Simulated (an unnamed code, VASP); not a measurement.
# Cross-check of ZrSe2 between VASP and the unnamed code, part 2 of 3

One calculation is typed for both programs; each brings its own data sets. How far apart do they land? The cell is taken from a series of runs on this material, whose earlier steps may have relaxed, scaled, displaced or heated it; both programs get it as it stands.

VASP 6.6.1 and the unnamed code.

So far: Set-up; VASP: zone-centre phonons, LDA, pair 1.

### Step 3. The unnamed code: zone-centre phonons, LDA, pair 1

Level of this step: the unnamed code beside VASP: Kohn-Sham DFT, plane waves, LDA (unnamed code).

The unnamed code runs on its PAW soft_1 files.

The same cell, functional (in two slightly different forms) and mesh now go to the unnamed code, which takes its cutoff from its data sets.

File input.yaml:

```yaml
crystal:
  lattice:
    - [3.6853408696, 0.0, 0.0]
    - [-1.8426704348, 3.1915988146, 0.0]
    - [0.0, 0.0, 30.46]
  atoms:
    - { symbol: Zr, position: [0.3333333333, 0.6666666667, 0.3282994091] }
    - { symbol: Se, position: [0.6666666667, 0.3333333333, 0.38255442] }
    - { symbol: Se, position: [0.6666666667, 0.3333333333, 0.2740443982] }
  periodic: [true, true, false]
kpoints:
  mp_grid: { grid: [9, 9, 1] }
hamiltonian:
  xc: lda
  pseudopotentials: { kind: paw, paw: { folder: soft_1 }, xc_functional: pbe }
scf:
  occupations: { method: fixed }
output:
  eigenvalues: true
phonons:
  method: dfpt
```

Started as:

```sh
$ dft run input.yaml --threads 4 --pin off --max-ram 16384MiB --backend cpu --events-out ev --progress --plain --runs-dir out
```

Numbers of over 12 decimals in the logs are rounded to 6 here.

The program printed:

```text
Warning: crystal.symmetry: narrowed to the stabiliser of the run's FFT grids — unitary ops 12 → 6. A phonons.method: dfpt run fills in the rows of the dynamical matrix that it does not solve by its symmetry operations, which is exact only for operations that map its FFT grids onto themselves: filled in by any other, the frequencies could depend on the order in which like atoms are typed, or, by more than the grids' own error, on where the crystal sits among the grids' points. Excluded: 6 operations. The run can therefore solve more perturbations, solve them on more k-points, or both, and cost more. [rest of the remark cut]
Engine: dft, aarch64-unknown-linux-gnu
Pseudopotentials: kind: paw
Pseudopotential: Zr, paw, valence charge 12, recommended cutoff 420 eV (normal), soft_1/Zr.paw
Pseudopotential: Se, paw, valence charge 16, recommended cutoff 420 eV (normal), soft_1/Se.paw
Functional definition: SPW92
  exchange = slater_x
  correlation = pw_c
Crystal: 3 atoms, lattice volume = 358.274 Å³
Basis set: ecut = 420 eV, 7037 PW (Γ), exchange–correlation on 50×50×432 points (8 copies of the dense FFT grid, shifted against one another)
Bands: 27, of which v1, the nominal top of the filled ones, is band 22 counted from 1 (21 counted from 0)
Symmetry: 12 space group operations
k-points: 25 of 81 (irreducible under 2 space group operations, time reversal used)
Non-local potential: Zr, projectors of the file, l = 0: 3, l = 1: 2, l = 2: 2, l = 3: 1
Non-local potential: Se, projectors of the file, l = 0: 2, l = 1: 2, l = 2: 3, l = 3: 1
PAW form: soft (Blöchl's): semilocal exchange-correlation on the pseudo side does not see the compensation charge
PAW frozen core: Zr, regenerated for the run's functional, and the local potential with it (the file was generated under x = pbe(κ = 0.804, μ = 0.219515), c = pbe(β = 0.066725))
PAW frozen core: Se, regenerated for the run's functional, and the local potential with it (the file was generated under x = pbe(κ = 0.804, μ = 0.219515), c = pbe(β = 0.066725))
PAW one-centre angular grid: Zr, 590 points (default); XC on 64 Gauss nodes
PAW one-centre angular grid: Se, 590 points (default); XC on 64 Gauss nodes
Initial density: superposition of atomic densities (neutral atoms: chi_scale 0, normalization atom)
Initial wavefunctions: pseudopotential atomic-orbital guess
Functional: x = slater, c = lda
SCF iter   1: F=—  HF=-14848.023964 eV  |F-HF|=—  |Δ(HF+E_count)|=         —  Δρ=1.80e-2  dr2=1.81e0  ethr=3.10e-3  ⟨swp⟩=7.3  Hψ=3144  notcnv=0  defer=64
preconditioner: auto → Resta (q_TF=auto, 1.924 Å⁻¹)  ε∞=1.9  [insulator: Δε(μ)=1.157 eV  Ē_g=8.276 eV  n_scr=18 (ndim 8)  ℏωp=7.8 eV  f_vac=0.763  ε∞_Penn≈1.9  vacuum switching on, ρ_ref=5.0e-3 e/Å³]
SCF iter   2: F=—  HF=-14847.524138 eV  |F-HF|=—  |Δ(HF+E_count)|=   5.00e-1  Δρ=8.03e-3  dr2=4.46e-1  ethr=3.10e-3  ⟨swp⟩=3.9  Hψ=1426  notcnv=0  defer=69
SCF iter   3: F=—  HF=-14847.471735 eV  |F-HF|=—  |Δ(HF+E_count)|=   5.24e-2  Δρ=5.15e-3  dr2=2.24e-1  ethr=1.01e-3  ⟨swp⟩=3.7  Hψ=1131  notcnv=0  defer=73
SCF iter   4: F=—  HF=-14847.432122 eV  |F-HF|=—  |Δ(HF+E_count)|=   3.96e-2  Δρ=1.70e-3  dr2=7.43e-3  ethr=5.10e-4  ⟨swp⟩=3.1  Hψ=1042  notcnv=0  defer=73
SCF iter   5: F=—  HF=-14847.432037 eV  |F-HF|=—  |Δ(HF+E_count)|=   8.53e-5  Δρ=3.37e-4  dr2=3.19e-4  ethr=1.69e-5  ⟨swp⟩=3.5  Hψ=1537  notcnv=0  defer=73
SCF iter   6: F=—  HF=-14847.432038 eV  |F-HF|=—  |Δ(HF+E_count)|=   1.18e-6  Δρ=6.50e-5  dr2=1.93e-5  ethr=7.25e-7  ⟨swp⟩=3.5  Hψ=1319  notcnv=0  defer=74
SCF iter   7: F=—  HF=-14847.432043 eV  |F-HF|=—  |Δ(HF+E_count)|=   4.83e-6  Δρ=1.95e-5  dr2=1.01e-6  ethr=4.39e-8  ⟨swp⟩=3.2  Hψ=1308  notcnv=0  defer=70
SCF iter   8: F=—  HF=-14847.432116 eV  |F-HF|=—  |Δ(HF+E_count)|=   7.30e-5  Δρ=2.83e-6  dr2=4.04e-8  ethr=2.30e-9  ⟨swp⟩=3.6  Hψ=1412  notcnv=0  defer=74
SCF iter   9: F=—  HF=-14847.432116 eV  |F-HF|=—  |Δ(HF+E_count)|=   5.95e-8  Δρ=6.97e-7  dr2=2.12e-9  ethr=9.19e-11  ⟨swp⟩=2.9  Hψ=1171  notcnv=0  defer=73
SCF iter  10: F=-14847.432116 eV  HF=-14847.432116 eV  |F-HF|=7.44e-10  |Δ(HF+E_count)|=   8.93e-9  Δρ=1.11e-7  dr2=3.46e-11  ethr=1.00e-12  ⟨swp⟩=22.4  Hψ=7136  notcnv=0
SCF 1 converged in 10 iterations: F = -14847.432116 eV  dr2 = 3.46e-11
  greatest PAW one-centre occupation: 1.000 electrons in one spin orbital (limit 2), on the Se atom at site 1 (counted from 0), in its partial waves of l = 2
DFPT response loops at Γ: preconditioner auto → none (the input reference at scf.mixing.eps_inf says where Resta's filter doesn't serve); β = 0.50; Broyden in place of MSR1
SCF converged after 10 iterations
Free energy (F): -14847.432116 eV
Harris-Foulkes:  -14847.432116 eV  (|F-HF|=7.44e-10)
Internal energy: -14847.432116 eV  (E = F + TS)
E sigma→0 (E₀):  -14847.432116 eV
Fermi energy:    -6.488923 eV
--- Per-component energies (eV) ---
  E_band       = -1541.597993
  E_kinetic    = 539.256291
  E_local      = -93903.425610  (includes V_loc(G=0)·N_el)
  E_nonlocal   = -623.214392
  E_hartree    = 46647.896419
  E_xc         = -323.427210
  E_vxc        = -364.012685  (∫ρ·V_xc dr)
  E_paw        = -6950.333856  (= ΣΔE_a)
  E_vpaw       = -485.993326  (= ΣTr[D̂ρ^β])
  E_aug_tail   = -0.000765  (compensation charges beyond the density's cutoff)
  E_ewald      = 39761.011887
  E_core_change = 4.805120  (= ΣΔE_core)
  E_smearing   = -0.000000  (= −TS)
  E_closure    = -0.000000  (closes the sum)
  Σ components = -14847.432116   (vs F -14847.432116, Δ=0.00e0)
--- Band table (eV; the first three rows and the last of 25) ---
  k-point 0: bands = [... 18 lower, -7.8681, -6.8966, -6.8966, -6.8795, -4.5189, -2.9358, -2.9358, -2.7594, ... 1 higher]
  k-point 1: bands = [... 18 lower, -7.7601, -7.5011, -7.1103, -6.5714, -4.7396, -3.0940, -2.9561, -2.8715, ... 1 higher]
  k-point 2: bands = [... 18 lower, -8.2487, -7.5525, -7.4882, -6.6442, -5.3311, -3.0626, -2.9765, -2.9313, ... 1 higher]
  k-point 24: bands = [... 18 lower, -9.1044, -8.1843, -7.9032, -6.7375, -5.6546, -3.0455, -2.8359, -2.4471, ... 1 higher]
--- Phonons (Γ-DFPT): 6 representative perturbations + reference, on 25 of 81 k-points (Σ response iterations 26) ---
  ASR residual: 3.761e-4 → 0.000e0 eV/Å²; symmetrization residual: 1.939e-5 eV/Å²
  The last average, over the group as it would stand without the narrowing to the FFT grids, took up to 8.600e-7 eV/Å² of the zone centre's force constants
  ASR residual per site (eV/Å²): 3.76e-4 2.02e-4 2.06e-4
  Γ frequencies (cm⁻¹): 0.00 0.00 0.00 48.58 48.58 191.60 191.60 214.73 246.49
  non-analytic LO–TO correction: not included (Born effective charges unavailable; polar crystals: no LO–TO splitting at Γ)
```

The job ended after 57 s (4 threads of Arm Neoverse V1, shared host; peak memory 1.2 GiB).

### Step 4. Side by side

Known differences besides the potentials themselves: fixed occupations in the unnamed code, narrow Gaussian smearing in VASP; the unnamed code cuts the interaction across the vacuum, VASP repeats the sheet without a dipole correction; the data sets hold 44 valence electrons in the unnamed code (on its PAW soft_1 files) and 24 in VASP; the cutoff is 420 eV in the unnamed code and 500 eV in VASP; VASP's log shows a relativistic correction to its local exchange, the unnamed code's none. Total energies have different zeros and are not compared.

The two programs side by side:

```csv
quantity,unnamed code,VASP,difference
optical mode 1 to 2 (cm⁻¹),48.6,48.7,-0.1
optical mode 3 to 4 (cm⁻¹),191.6,192.6,-0.54 %
optical mode 5 (cm⁻¹),214.7,215.2,-0.24 %
optical mode 6 (cm⁻¹),246.5,246.1,+0.14 %
```

Modes are paired by rising frequency, not by their patterns, so a pair may set unlike modes beside each other; they are those without the splitting of longitudinal modes. Where the cell holds vacuum, a pressure given here is an average over it and none of the material.

### Step 5. The unnamed code: zone-centre phonons, LDA, pair 2

Second derivatives magnify differences that forces hide, and they need a tight electronic threshold.

The cell is taken from a series of runs on this material, whose earlier steps may have relaxed, scaled, displaced or heated it; both programs get it as it stands.

input.yaml, the sections that differ from step 3:

```yaml
crystal:
  lattice:
    - [3.7576024551, 0.0, 0.0]
    - [-1.8788012276, 3.1290184457, 0.0]
    - [0.0, 0.0, 30.46]
  atoms:
    - { symbol: Zr, position: [0.33048153, 0.6609630601, 0.3282994091] }
    - { symbol: Se, position: [0.6680925683, 0.3361851366, 0.3825468451] }
    - { symbol: Se, position: [0.6680925683, 0.3361851366, 0.2740519731] }
  periodic: [true, true, false]
# kpoints, hamiltonian, scf, output, phonons: as in step 3
```

The program printed:

```text
[...]
Crystal: 3 atoms, lattice volume = 358.137 Å³
Basis set: ecut = 420 eV, 6985 PW (Γ), exchange–correlation on 54×54×432 points (8 copies of the dense FFT grid, shifted against one another)
Bands: 27, of which v1, the nominal top of the filled ones, is band 22 counted from 1 (21 counted from 0)
Symmetry: 4 space group operations
[...]
k-point 2: bands = [... 18 lower, -8.1874, -7.7268, -7.6242, -6.6225, -5.2580, -3.2044, -2.9789, -2.9239, ... 1 higher]
  k-point 24: bands = [... 18 lower, -9.1169, -8.1310, -7.9513, -6.7763, -5.5925, -3.1028, -2.9559, -2.3428, ... 1 higher]
[...]
ASR residual: 2.937e-4 → 0.000e0 eV/Å²; symmetrization residual: 1.460e-5 eV/Å²
[...]
ASR residual per site (eV/Å²): 2.94e-4 8.90e-5 8.99e-5
  Γ frequencies (cm⁻¹): 0.00 0.00 0.00 36.81 56.33 185.58 195.38 214.93 246.19
[...]
[key lines of the parts left out:]
SCF converged after 10 iterations
Free energy (F): -14847.420697 eV
Fermi energy:    -6.480274 eV
```

It took 77 s on 4 threads of Arm Neoverse V1, shared host; peak memory 1.3 GiB.

### Step 6. VASP: zone-centre phonons, LDA, pair 2

The same cell, functional (in two slightly different forms) and mesh now go to VASP, with its own data sets.

File INCAR:

```
SYSTEM = ZrSe2
PREC = Accurate
ENCUT = 500
EDIFF = 1E-08
NELM = 120
ISMEAR = 0
SIGMA = 0.01
LREAL = .FALSE.
ALGO = Normal
GGA = PW92
NBANDS = 18
LASPH = .TRUE.
LORBIT = 11
LWAVE = .FALSE.
LCHARG = .FALSE.
ISIF = 2
IBRION = 8
GGA_COMPAT = .FALSE.
EFERMI = MIDGAP
NELMDL = -8
KPAR = 2
```

File POSCAR:

```
ZrSe2
1.0
    3.7576024551      0.0000000000      0.0000000000
   -1.8788012276      3.1290184457      0.0000000000
    0.0000000000      0.0000000000     30.4600000000
Zr Se
1 2
Direct
    0.3304815300      0.6609630601      0.3282994091
    0.6680925682      0.3361851366      0.3825468451
    0.6680925682      0.3361851366      0.2740519731
```

File KPOINTS:

```
Automatic mesh
0
Gamma
9 9 1
0 0 0
```

Potentials, in the order of the species: Zr_sv and Se (LDA family, release 64).

Started as:

```sh
$ mpirun -np 2 vasp_std
```

The program printed:

```text
[banner, memory and clock lines left out]
running    2 mpi-ranks, on    1 nodes
[...]
[... a notice as in an earlier step ...]

 LDA part: xc-table for (Slater(with rela. corr.)+PW92), standard interpolation
 POSCAR, INCAR and KPOINTS ok, starting setup
[...]
entering main loop
       N       E                     dE             d eps       ncg     rms          rms(c)
DAV:   1     0.169136508332E+03    0.16914E+03   -0.96379E+03  1148   0.930E+02
DAV:   2    -0.118987968758E+01   -0.17033E+03   -0.16650E+03  1244   0.212E+02
DAV:   3    -0.216411280029E+02   -0.20451E+02   -0.20099E+02  1626   0.683E+01
DAV:   4    -0.226367207311E+02   -0.99559E+00   -0.99332E+00  1344   0.118E+01
[...]
DAV:  27    -0.210047641420E+02   -0.10199E-06    0.68293E-10   834   0.752E-05    0.296E-05
DAV:  28    -0.210047641567E+02   -0.14686E-07    0.11193E-09   612   0.304E-05    0.806E-06
DAV:  29    -0.210047641648E+02   -0.80290E-08    0.11222E-09   582   0.205E-05
   1 F= -.21004764E+02 E0= -.21004764E+02  d E =0.000000E+00
[...]
RMM:  15    -0.791490789772E-01   -0.42037E-07    0.14775E-07  2122   0.381E-05    0.800E-06
RMM:  16    -0.791490680734E-01    0.10904E-07    0.31062E-08  2250   0.212E-05    0.150E-06
RMM:  17    -0.791490634288E-01    0.46445E-08    0.22790E-08  2233   0.121E-05    0.103E-06
 first order change of Fermi-energy  -0.20744E+00
 force on displaced ion       2 direction 2 :   0.000  -2.058  -0.257
 Linear response progress:
  Degree of freedom:   6/  6
       N       E                     dE             d eps       ncg     rms          rms(c)
RMM:   1    -0.126381952774E+00   -0.12638E+00   -0.95945E-03  2288   0.130E+00
RMM:   2    -0.119222566741E+00    0.71594E-02   -0.76376E-03  1743   0.384E-01    0.171E-01
RMM:   3    -0.119093614499E+00    0.12895E-03   -0.87453E-04  1718   0.140E-01    0.116E-01
RMM:   4    -0.119117357913E+00   -0.23743E-04   -0.31929E-04  1916   0.715E-02    0.501E-02
[...]
RMM:  17    -0.119137459933E+00   -0.42504E-07   -0.14461E-07  2043   0.477E-05    0.503E-06
RMM:  18    -0.119137472639E+00   -0.12706E-07   -0.54805E-08  2157   0.229E-05    0.261E-06
RMM:  19    -0.119137480649E+00   -0.80101E-08    0.34633E-08  1983   0.187E-05    0.249E-06
 first order change of Fermi-energy  -0.23680E+00
 force on displaced ion       2 direction 3 :   0.000  -0.206  -9.926
 Linear response finished
```

Hardware: 2 MPI ranks of Intel Xeon 6975P-C (Granite Rapids), shared host.

OUTCAR, selected parts (step 6):

```text
  Total       -1.9722171     -0.7934407      0.0904021      0.0000000      0.0000000      0.0000000
  in kB       -8.8230035     -3.5495737      0.4044272      0.0000000      0.0000000      0.0000000
  external PRESSURE =      -3.9893833 kB  Pullay stress =       0.0000000 kB

 POSITION                                       TOTAL-FORCE (eV/Angst)
 -----------------------------------------------------------------------------------
     -0.00000      2.06817     10.00000         0.000000     -0.002304      0.000000
      1.87880      1.05193     11.65238        -0.000000      0.001152      0.030028
      1.87880      1.05193      8.34762        -0.000000      0.001152     -0.030028
 -----------------------------------------------------------------------------------
    total drift:                                0.000000     -0.000182     -0.000006

[... 2 further parts left out ...]
```

### Step 7. Comparison

What differs besides the data sets and the points named for the pairs above, as far as they apply: the data sets hold 44 valence electrons in the unnamed code (on its PAW soft_1 files) and 24 in VASP. Total energies have different zeros and are not compared.

The two programs side by side:

```csv
quantity,unnamed code,VASP,difference
optical mode 1 (cm⁻¹),36.8,36.7,+0.1
optical mode 2 (cm⁻¹),56.3,56.2,+0.29 %
optical mode 3 (cm⁻¹),185.6,186.5,-0.49 %
optical mode 4 (cm⁻¹),195.4,196.5,-0.55 %
optical mode 5 (cm⁻¹),214.9,215.4,-0.23 %
optical mode 6 (cm⁻¹),246.2,245.8,+0.15 %
```

Modes are paired by rising frequency, not by their patterns, so a pair may set unlike modes beside each other; they are those without the splitting of longitudinal modes. Where the cell holds vacuum, a pressure given here is an average over it and none of the material.

### Step 8. The unnamed code: zone-centre phonons, LDA, pair 3

Second derivatives magnify differences that forces hide, and they need a tight electronic threshold.

The cell is taken from a series of runs on this material, whose earlier steps may have relaxed, scaled, displaced or heated it; both programs get it as it stands.

input.yaml, the sections that differ from step 5:

```yaml
crystal:
  lattice:
    - [3.6130792839, 0.0, 0.0]
    - [-1.806539642, 3.2541791834, 0.0]
    - [0.0, 0.0, 30.46]
  atoms:
    - { symbol: Zr, position: [0.3356332998, 0.6712665997, 0.3282994091] }
    - { symbol: Se, position: [0.6655166833, 0.3310333668, 0.3825485322] }
    - { symbol: Se, position: [0.6655166833, 0.3310333668, 0.274050286] }
  periodic: [true, true, false]
# kpoints, hamiltonian, scf, output, phonons: as in step 5
```

Started as:

```sh
$ dft run input.yaml --threads 4 --pin off --max-ram 16384MiB --backend cpu --events-out ev --progress --plain --runs-dir out
```

The program printed:

```text
[...]
Crystal: 3 atoms, lattice volume = 358.137 Å³
Basis set: ecut = 420 eV, 6997 PW (Γ), exchange–correlation on 50×50×432 points (8 copies of the dense FFT grid, shifted against one another)
Bands: 27, of which v1, the nominal top of the filled ones, is band 22 counted from 1 (21 counted from 0)
Symmetry: 4 space group operations
[...]
k-point 2: bands = [... 18 lower, -8.3069, -7.3662, -7.3331, -6.6696, -5.4108, -3.0291, -2.9200, -2.8891, ... 1 higher]
  k-point 24: bands = [... 18 lower, -9.0870, -8.2381, -7.8559, -6.6931, -5.7095, -3.0623, -2.6433, -2.5610, ... 1 higher]
[...]
ASR residual: 1.408e-4 → 0.000e0 eV/Å²; symmetrization residual: 2.309e-5 eV/Å²
[...]
ASR residual per site (eV/Å²): 1.41e-4 9.57e-5 9.36e-5
  Γ frequencies (cm⁻¹): 0.00 0.00 0.00 38.23 55.09 185.71 194.37 215.28 246.27
[...]
[key lines of the parts left out:]
SCF converged after 11 iterations
Free energy (F): -14847.419203 eV
Fermi energy:    -6.475656 eV
```

Elapsed: 92 s, on 4 threads of Arm Neoverse V1, shared host; peak memory 1.2 GiB.

(Part 2 of 3 ends here.)

[Lines on the potential files, build, host, timing and source positions are cut from VASP's logs without a mark.]

[Logs are printed without paths, hosts, clocks, repeated set-up lines and the standing remarks that a program may print on its own settings, such as how far it seeks lower states.]

[Hosts, paths, dates, database ids (printed as entryN), source tags and the programs' standing remarks are cut or masked in the printed files.]

[VASP runs that did not converge can be left out without a line of their own.]
